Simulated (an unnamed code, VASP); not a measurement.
# Al7GaAs8 in two plane-wave programs, part 2 of 2

One calculation is typed for both programs; each brings its own data sets. How far apart do they land? The cell is taken from a series of runs on this material, whose earlier steps may have relaxed, scaled, displaced or heated it; both programs get it as it stands.

VASP 6.6.1 and the unnamed code.

So far: The structure; the unnamed code: relaxation of cell and atoms, r2SCAN.

### 3. VASP: relaxation of cell and atoms, r2SCAN

Level of this step: r2SCAN; plane waves and PAW (As, Ga_d, Al) (VASP).

The same cell, functional, mesh and smearing now go to VASP, with its own data sets.

Lines of VASP's logs that name or quote its potential files are left out.

Contents of INCAR:

```
SYSTEM = Al7GaAs8
PREC = Accurate
ENCUT = 550
EDIFF = 1E-07
NELM = 120
ISMEAR = -1
SIGMA = 0.02
LREAL = .FALSE.
ALGO = Normal
METAGGA = R2SCAN
LASPH = .TRUE.
NBANDS = 53
LORBIT = 11
LWAVE = .FALSE.
LCHARG = .FALSE.
ISIF = 3
IBRION = 2
NSW = 80
EDIFFG = -0.005
GGA_COMPAT = .FALSE.
NELMIN = 4
EFERMI = MIDGAP
LMIXTAU = .TRUE.
KPAR = 4
```

Contents of POSCAR:

```
Al7GaAs8
1.0
    0.0000000000      5.6591250000      5.6591250000
    5.6591250000      0.0000000000      5.6591250000
    5.6591250000      5.6591250000      0.0000000000
As Ga Al
8 1 7
Direct
    0.3750000000      0.3750000000      0.3750000000
    0.3750000000      0.3750000000      0.8750000000
    0.3750000000      0.8750000000      0.3750000000
    0.3750000000      0.8750000000      0.8750000000
    0.8750000000      0.3750000000      0.3750000000
    0.8750000000      0.3750000000      0.8750000000
    0.8750000000      0.8750000000      0.3750000000
    0.8750000000      0.8750000000      0.8750000000
    0.5000000000      0.5000000000      0.5000000000
    0.0000000000      0.0000000000      0.0000000000
    0.0000000000      0.0000000000      0.5000000000
    0.0000000000      0.5000000000      0.0000000000
    0.0000000000      0.5000000000      0.5000000000
    0.5000000000      0.0000000000      0.0000000000
    0.5000000000      0.0000000000      0.5000000000
    0.5000000000      0.5000000000      0.0000000000
```

Contents of KPOINTS:

```
Automatic mesh
0
Gamma
4 4 4
0 0 0
```

PAW data sets: As, Ga_d and Al (PBE family, release 64).

Started as:

```console
$ mpirun -np 4 vasp_std
```

Numbers of over 12 decimals in the logs are rounded to 6 here.

What it wrote:

```text
[banner, memory and clock lines left out]
running    4 mpi-ranks, on    1 nodes
 distrk:  each k-point on    1 cores,    4 groups
 distr:  one band on    1 cores,    1 groups

 POSCAR found type information on POSCAR AsGaAl
 POSCAR found :  3 types and      16 ions
|                                                                             |
|               ----> ADVICE to this user running VASP <----                  |
|                                                                             |
|     You enforced a specific xc type in the INCAR file but a different       |
|     [... a line on the potential file left out ...]
|     I HOPE YOU KNOW WHAT YOU ARE DOING!                                     |
|                                                                             |

 LDA part: xc-table for (None), standard interpolation
 POSCAR, INCAR and KPOINTS ok, starting setup
 FFT: planning ... GRIDC
 FFT: planning ... GRID_SOFT
 FFT: planning ... GRID
 WAVECAR not read
 entering main loop
       N       E                     dE             d eps       ncg     rms          rms(c)
DAV:   1     0.278015625081E+03    0.27802E+03   -0.30010E+04   848   0.134E+03
DAV:   2    -0.137520047924E+03   -0.41554E+03   -0.38359E+03  1008   0.251E+02
DAV:   3    -0.194074111967E+03   -0.56554E+02   -0.55342E+02  1021   0.996E+01
DAV:   4    -0.196577717955E+03   -0.25036E+01   -0.24891E+01  1052   0.219E+01
DAV:   5    -0.196646634941E+03   -0.68917E-01   -0.68861E-01  1184   0.353E+00    0.121E+01
DAV:   6    -0.189653197001E+03    0.69934E+01   -0.50255E+00  1017   0.109E+01    0.683E+00
DAV:   7    -0.183904801978E+03    0.57484E+01   -0.16621E+00   944   0.540E+00    0.302E+00
DAV:   8    -0.186384857224E+03   -0.24801E+01   -0.28199E+00   958   0.629E+00    0.118E+00
DAV:   9    -0.185474189851E+03    0.91067E+00   -0.33254E-01   966   0.322E+00    0.828E-01
DAV:  10    -0.185632127752E+03   -0.15794E+00   -0.40559E-02   987   0.107E+00    0.682E-01
DAV:  11    -0.185845916644E+03   -0.21379E+00   -0.30032E-01   893   0.260E+00    0.236E-01
DAV:  12    -0.185878337729E+03   -0.32421E-01   -0.39851E-02   966   0.980E-01    0.242E-01
DAV:  13    -0.185882107015E+03   -0.37693E-02   -0.11413E-03  1057   0.173E-01    0.193E-01
DAV:  14    -0.185889201656E+03   -0.70946E-02   -0.33574E-03   913   0.252E-01    0.439E-02
DAV:  15    -0.185889511653E+03   -0.31000E-03   -0.10562E-03  1030   0.186E-01    0.460E-02
DAV:  16    -0.185889661476E+03   -0.14982E-03   -0.41583E-04   942   0.122E-01    0.188E-02
DAV:  17    -0.185889719036E+03   -0.57560E-04   -0.57402E-05   987   0.471E-02    0.117E-02
DAV:  18    -0.185889721264E+03   -0.22277E-05   -0.13584E-05   966   0.228E-02    0.536E-03
DAV:  19    -0.185889735091E+03   -0.13827E-04   -0.10249E-05   971   0.192E-02    0.450E-03
DAV:  20    -0.185889734193E+03    0.89832E-06   -0.95465E-07  1017   0.562E-03    0.278E-03
DAV:  21    -0.185889734220E+03   -0.27614E-07   -0.41804E-07   923   0.444E-03
   1 F= -.18588973E+03 E0= -.18588973E+03  d E =-.185890E+03
[...]
2 F= -.18589473E+03 E0= -.18589473E+03  d E =-.499669E-02
[...]
3 F= -.18589720E+03 E0= -.18589720E+03  d E =-.746943E-02
[...]
4 F= -.18589720E+03 E0= -.18589720E+03  d E =-.746583E-02
[...]
5 F= -.18589754E+03 E0= -.18589754E+03  d E =-.338735E-03
 trial-energy change:   -0.000339  1 .order   -0.000338   -0.000466   -0.000211
 step:   1.7017(harm=  1.7017)  dis= 0.00203  next Energy=  -185.897626 (dE=-0.426E-03)
 bond charge predicted
       N       E                     dE             d eps       ncg     rms          rms(c)
DAV:   1    -0.185897588547E+03   -0.49716E-04   -0.48958E-03   876   0.239E-01    0.221E-02
DAV:   2    -0.185897625815E+03   -0.37268E-04   -0.36143E-04  1112   0.625E-02    0.117E-02
DAV:   3    -0.185897627058E+03   -0.12433E-05   -0.14108E-05  1094   0.166E-02    0.667E-03
DAV:   4    -0.185897627782E+03   -0.72442E-06   -0.27065E-06  1152   0.719E-03    0.285E-03
DAV:   5    -0.185897627226E+03    0.55600E-06   -0.68984E-07  1110   0.402E-03    0.846E-04
DAV:   6    -0.185897627296E+03   -0.69629E-07   -0.32140E-07   984   0.255E-03
   6 F= -.18589763E+03 E0= -.18589763E+03  d E =-.427247E-03
 curvature:  -0.87 expect dE=-0.146E-05 dE for cont linesearch -0.203E-07
 trial: gam=-0.00178 g(F)=  0.162E-05 g(S)=  0.668E-07 ort = 0.345E-05 (trialstep = 0.108E+01)
 search vector abs. value=  0.167E-05
 reached required accuracy - stopping structural energy minimisation
```

Parts of OUTCAR (step 3):

```text
ion  position               nearest neighbor table
   1  0.375  0.375  0.375-   9 2.45  13 2.45  15 2.45  16 2.45
   2  0.375  0.375  0.875-  16 2.45  12 2.45  14 2.45   9 2.45
   3  0.375  0.875  0.375-  15 2.45  11 2.45  14 2.45   9 2.45
   4  0.375  0.875  0.875-  14 2.45  10 2.45  15 2.45  16 2.45
   5  0.875  0.375  0.375-  13 2.45  11 2.45  12 2.45   9 2.45
   6  0.875  0.375  0.875-  12 2.45  10 2.45  13 2.45  16 2.45
   7  0.875  0.875  0.375-  11 2.45  10 2.45  13 2.45  15 2.45
   8  0.875  0.875  0.875-  10 2.45  11 2.45  12 2.45  14 2.45
   9  0.500  0.500  0.500-   1 2.45   2 2.45   3 2.45   5 2.45
  10  0.000  0.000  0.000-   8 2.45   6 2.45   7 2.45   4 2.45
  11  0.000  0.000  0.500-   7 2.45   5 2.45   3 2.45   8 2.45
  12  0.000  0.500  0.000-   6 2.45   5 2.45   2 2.45   8 2.45
  13  0.000  0.500  0.500-   5 2.45   1 2.45   6 2.45   7 2.45
  14  0.500  0.000  0.000-   4 2.45   3 2.45   2 2.45   8 2.45
  15  0.500  0.000  0.500-   3 2.45   1 2.45   4 2.45   7 2.45
  16  0.500  0.500  0.000-   2 2.45   1 2.45   4 2.45   6 2.45

  LATTYP: Found a face centered cubic cell.
 ALAT       =    11.3182500000

 Subroutine GETGRP returns: Found 24 space group operations
 (whereof 24 operations were pure point group operations)

The static configuration has the point symmetry T_d .

 Found      8 irreducible k-points:

   k-points           NKPTS =      8   k-points in BZ     NKDIM =      8   number of bands    NBANDS=     53

   dimension x,y,z NGX =    64 NGY =   64 NGZ =   64
   dimension x,y,z NGXF=   128 NGYF=  128 NGZF=  128

   ENCUT  =  550.0 eV  40.42 Ry    6.36 a.u.  15.30 15.30 15.30*2*pi/ulx,y,z

   NELECT =      74.0000    total number of electrons

 k-points in reciprocal lattice and weights: Automatic mesh
   0.00000000  0.00000000  0.00000000       0.016
   0.25000000  0.00000000  0.00000000       0.125
   0.50000000  0.00000000  0.00000000       0.062
   0.25000000  0.25000000  0.00000000       0.094
   0.50000000  0.25000000  0.00000000       0.375
  -0.25000000  0.25000000  0.00000000       0.188
   0.50000000  0.50000000  0.00000000       0.047
  -0.25000000  0.50000000  0.25000000       0.094

 average (electrostatic) potential at core
       1 -54.2860       2 -54.2860       3 -54.2860       4 -54.2000       5 -54.2860
       6 -54.2000       7 -54.2000       8 -54.2000       9 -70.9691      10 -79.3679
      11 -79.3445      12 -79.3445      13 -79.3445      14 -79.3445      15 -79.3445
      16 -79.3445

 E-fermi :   4.4142

 k-point     1 :       0.0000    0.0000    0.0000
  band No.  band energies     occupation
    ...
     33       2.7307      2.00000
     34       2.7307      2.00000
     35       3.5907      2.00000
     36       3.5907      2.00000
     37       3.5907      2.00000
     38       5.2377      0.00000
     39       5.3943      0.00000
     40       5.3943      0.00000
     41       5.3943      0.00000
     42       6.1617      0.00000
    ...

 k-point     2 :       0.2500    0.0000    0.0000
  band No.  band energies     occupation
    ...
     33       2.4374      2.00000
     34       2.8045      2.00000
     35       2.8045      2.00000
     36       3.4212      2.00000
     37       3.4212      2.00000
     38       5.6606      0.00000
     39       5.8517      0.00000
     40       5.8517      0.00000
     41       6.0609      0.00000
     42       6.5708      0.00000
    ...

 k-point     3 :       0.5000    0.0000    0.0000
  band No.  band energies     occupation
    ...
     33       1.9143      2.00000
     34       3.0386      2.00000
     35       3.0386      2.00000
     36       3.1198      2.00000
     37       3.1198      2.00000
     38       6.0607      0.00000
     39       6.4989      0.00000
     40       6.4989      0.00000
     41       6.5051      0.00000
     42       6.5781      0.00000
    ...

  Total        0.0027177      0.0027177      0.0027177      0.0000000      0.0000000     -0.0000000
  in kB        0.0119039      0.0119039      0.0119039      0.0000000      0.0000000     -0.0000000
  external PRESSURE =       0.0119039 kB  Pullay stress =       0.0000000 kB

  energy-cutoff  :      550.00
  volume of cell :      365.79
      direct lattice vectors                 reciprocal lattice vectors
    -0.000000000  5.676312056  5.676312056    -0.088085362  0.088085362  0.088085362
     5.676312056  0.000000000  5.676312056     0.088085362 -0.088085362  0.088085362
     5.676312056  5.676312056  0.000000000     0.088085362  0.088085362 -0.088085362

 POSITION                                       TOTAL-FORCE (eV/Angst)
 -----------------------------------------------------------------------------------
      4.25403      4.25403      4.25403        -0.000218     -0.000218     -0.000218
      7.09860      7.09860      4.25403         0.000218      0.000218     -0.000218
      7.09860      4.25403      7.09860         0.000218     -0.000218      0.000218
      9.93360      7.09534      7.09534         0.001657     -0.001657     -0.001657
      4.25403      7.09860      7.09860        -0.000218      0.000218      0.000218
      7.09534      9.93360      7.09534        -0.001657      0.001657     -0.001657
      7.09534      7.09534      9.93360        -0.001657     -0.001657      0.001657
      9.93360      9.93360      9.93360         0.001657      0.001657      0.001657
      5.67631      5.67631      5.67631        -0.000000     -0.000000     -0.000000
      0.00000      0.00000      0.00000        -0.000000     -0.000000     -0.000000
      8.51447      8.51447     11.34960        -0.000000     -0.000000     -0.000006
      8.51447     11.34960      8.51447        -0.000000     -0.000006     -0.000000
      5.67934      8.51447      8.51447         0.000006     -0.000000     -0.000000
     11.34960      8.51447      8.51447        -0.000006     -0.000000     -0.000000
      8.51447      5.67934      8.51447        -0.000000      0.000006     -0.000000
      8.51447      8.51447      5.67934        -0.000000     -0.000000      0.000006
 -----------------------------------------------------------------------------------
    total drift:                               -0.000001     -0.000001     -0.000001

  FREE ENERGIE OF THE ION-ELECTRON SYSTEM (eV)
  ---------------------------------------------------
  free  energy   TOTEN  =      -185.8976272961 eV

  energy  without entropy=     -185.8976272961  energy(sigma->0) =     -185.89762730

 reached required accuracy - stopping structural energy minimisation

 total charge
# of ion       s       p       d       tot
------------------------------------------
    1        1.192   1.705   0.027   2.924
    2        1.192   1.705   0.027   2.924
    3        1.192   1.705   0.027   2.924
    4        1.188   1.732   0.025   2.945
    5        1.192   1.705   0.027   2.924
    6        1.188   1.732   0.025   2.945
    7        1.188   1.732   0.025   2.945
    8        1.188   1.732   0.025   2.945
    9        0.841   0.768   9.997  11.607
   10        0.398   0.375   0.000   0.774
   11        0.399   0.376   0.000   0.775
   12        0.399   0.376   0.000   0.775
   13        0.399   0.376   0.000   0.775
   14        0.399   0.376   0.000   0.775
   15        0.399   0.376   0.000   0.775
   16        0.399   0.376   0.000   0.775
--------------------------------------------------
tot         13.154  17.150  10.203  40.507

[... 3 further parts left out ...]
```

CONTCAR:

```
Al7GaAs8
   1.00000000000000
    -0.0000000000000000    5.6763120559217866    5.6763120559217866
     5.6763120559217866    0.0000000000000000    5.6763120559217866
     5.6763120559217866    5.6763120559217866    0.0000000000000000
  As              Ga              Al
     8     1     7
Direct
     0.3747173556888952    0.3747173556888952    0.3747173556888952
     0.3747173556888952    0.3747173556888952    0.8758479329333146
     0.3747173556888952    0.8758479329333146    0.3747173556888952
     0.3749866991894275    0.8750044336035241    0.8750044336035241
     0.8758479329333146    0.3747173556888952    0.3747173556888952
     0.8750044336035241    0.3749866991894275    0.8750044336035241
     0.8750044336035241    0.8750044336035241    0.3749866991894275
     0.8750044336035241    0.8750044336035241    0.8750044336035241
     0.5000000000000000    0.5000000000000000    0.5000000000000000
     0.0000000000000000    0.0000000000000000    0.0000000000000000
     0.9997332959092050    0.9997332959092050    0.5002667040907950
     0.9997332959092050    0.5002667040907950    0.9997332959092050
     0.9997332959092050    0.5002667040907950    0.5002667040907950
     0.5002667040907950    0.9997332959092050    0.9997332959092050
     0.5002667040907950    0.9997332959092050    0.5002667040907950
     0.5002667040907950    0.5002667040907950    0.9997332959092050
```

The run keeps the 24 symmetry operations of its start, so it cannot find a distortion of lower symmetry.

### 4. Side by side

Known differences besides the potentials themselves: VASP keeps PBE cores, the unnamed code makes them for the functional; the data sets hold 154 valence electrons in the unnamed code (on its PAW soft_1 files) and 74 in VASP; the cutoff is 600 eV in the unnamed code and 550 eV in VASP; the unnamed code adds a Pulay correction to the stress that steers its cell, VASP none. Total energies have different zeros and are not compared.

Compared:

```csv
quantity,unnamed code,VASP,difference
volume (Å³),365.66,365.79,-0.04 %
"edge a after relaxation, in the typed setting (Å)",8.027,8.027,-0.01 %
```

### 5. Results

```json
{
  "difference in volume (relaxation of cell and atoms, r2SCAN)": "-0.035 %"
}
```

In words: The difference in volume is -0.035 % (relaxation of cell and atoms, r2SCAN), within the 1.2 % picked in this series as the mark of a large difference, as far as the stopping tolerances let one tell. The data sets hold unlike numbers of valence electrons (154 in the unnamed code and 74 in VASP), so part of the differences may come from the potentials. Such differences can come from data sets, numerical settings and the points named under the comparisons, not from the functional's error against experiment.

[Lines on the potential files, build, host, timing and source positions are cut from VASP's logs without a mark.]

[Logs are printed without paths, hosts, clocks, repeated set-up lines and the standing remarks that a program may print on its own settings, such as how far it seeks lower states.]

[Hosts, paths, dates, database ids (printed as entryN), source tags and the programs' standing remarks are cut or masked in the printed files.]

[VASP runs that did not converge can be left out without a line of their own.]
